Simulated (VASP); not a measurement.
VASP runs on SnMoO3 (atoms displaced from the space group 221 structure) share one base input (LDA (Ceperley-Alder, Perdew-Zunger), plane waves, VASP's LDA PAW potentials (set 64)) and change the settings named in each case.

POSCAR:
```
SnMoO3
3.9145830
  1.0000000000   0.0000000000   0.0000000000
  0.0000000000   1.0000000000   0.0000000000
  0.0000000000   0.0000000000   1.0000000000
Sn Mo O
1 1 3
direct
 -0.0012600000   0.0015800000  -0.0054310000
  0.4851340000   0.4996300000   0.5037880000
  0.0038850000   0.4971950000   0.5010600000
  0.5108890000   0.4991460000   0.0033030000
  0.5013520000   0.0024480000   0.4972800000
```

**INCAR**
```
ISIF = 2
ISMEAR = 0
PREC = Accurate
LREAL = .FALSE.
LCHARG = .FALSE.
LMAXMIX = 4
SIGMA = 0.05
ALGO = Normal   # blocked Davidson
ENCUT = 400   # plane-wave cut-off (eV)
LWAVE = .FALSE.
SYSTEM = SnMoO3
EDIFF = 1E-6
NELM = 100   # most electronic steps
LASPH = .TRUE.   # aspherical one-centre terms
```

### KPOINTS
```
Automatic mesh
0
Gamma
4 4 4
0 0 0
```

POTCAR, in this order: Sn_d Mo_sv O (LDA.64 set). Program: vasp_std.

```json
[
 {"change": "base run", "E(σ→0) (eV/atom)": "-8.2660", "pressure (GPa)": "-0.49", "largest force (eV/Å)": "1.910", "−TS (eV)": "-0.0091"},
 {"change": "GGA = PS, POTCAR Sn_d Mo_sv O (PBE.64 set)", "E(σ→0) (eV/atom)": "-7.7996", "pressure (GPa)": "3.68", "largest force (eV/Å)": "1.891", "−TS (eV)": "-0.0095"},
 {"change": "GGA_COMPAT = .FALSE., LNONCOLLINEAR = .TRUE., LSORBIT = .TRUE., MAGMOM = 0.0 0.0 0.0 0.0 0.0 0.0 0.0 0.0 0.0 0.0 0.0 0.0 0.0 0.0 0.0, program vasp_ncl", "E(σ→0) (eV/atom)": "-8.2933", "pressure (GPa)": "…", "largest force (eV/Å)": "…", "−TS (eV)": "…"},
 {"change": "KPOINTS 3×3×3 Γ-centred mesh", "E(σ→0) (eV/atom)": "-8.1981", "pressure (GPa)": "0.18", "largest force (eV/Å)": "1.464", "−TS (eV)": "-0.0182"},
 {"change": "LDAU = .TRUE., LDAUJ = 0 0 0, LDAUL = -1 2 -1, LDAUTYPE = 2, LDAUU = 0 7.0 0", "E(σ→0) (eV/atom)": "-6.6257", "pressure (GPa)": "…", "largest force (eV/Å)": "…", "−TS (eV)": "…"}
]
```

Task: Some entries are withheld; supply them.

Result: 
- GGA_COMPAT = .FALSE., LNONCOLLINEAR = .TRUE., LSORBIT = .TRUE., MAGMOM = 0.0 0.0 0.0 0.0 0.0 0.0 0.0 0.0 0.0 0.0 0.0 0.0 0.0 0.0 0.0, program vasp_ncl, pressure (GPa): -0.46
- GGA_COMPAT = .FALSE., LNONCOLLINEAR = .TRUE., LSORBIT = .TRUE., MAGMOM = 0.0 0.0 0.0 0.0 0.0 0.0 0.0 0.0 0.0 0.0 0.0 0.0 0.0 0.0 0.0, program vasp_ncl, largest force (eV/Å): 1.880
- GGA_COMPAT = .FALSE., LNONCOLLINEAR = .TRUE., LSORBIT = .TRUE., MAGMOM = 0.0 0.0 0.0 0.0 0.0 0.0 0.0 0.0 0.0 0.0 0.0 0.0 0.0 0.0 0.0, program vasp_ncl, −TS (eV): -0.0094
- LDAU = .TRUE., LDAUJ = 0 0 0, LDAUL = -1 2 -1, LDAUTYPE = 2, LDAUU = 0 7.0 0, pressure (GPa): 5.44
- LDAU = .TRUE., LDAUJ = 0 0 0, LDAUL = -1 2 -1, LDAUTYPE = 2, LDAUU = 0 7.0 0, largest force (eV/Å): 1.982
- LDAU = .TRUE., LDAUJ = 0 0 0, LDAUL = -1 2 -1, LDAUTYPE = 2, LDAUU = 0 7.0 0, −TS (eV): -0.0097

Energies of different potentials or functionals have different zeros.  Unless said otherwise, spin-orbit coupling is left out, though it shifts the bands of the heavy elements here. At 400 eV the pressure can carry a Pulay error. The 4×4×4 mesh is not shown to be converged: going from 3×3×3 to 4×4×4 moves the largest force by more than spin-orbit coupling or the U does, so those small shifts hold for this mesh only. All runs are non-magnetic: spin polarisation was not tried, though a U of 7 eV on Mo may favour a moment.

Left out are runs that ran out of time, are held back, or changed the cell or the kind of run, fixed moments of cells without a moment, rows past the twelfth, gaps on odd meshes, pressures of charged cells and columns that move by less than the noise.

The structure was generated: SnMoO3 was put into an ordered model structure, which need not be its known phase. The cell was not relaxed at this level, its atoms were moved at random.
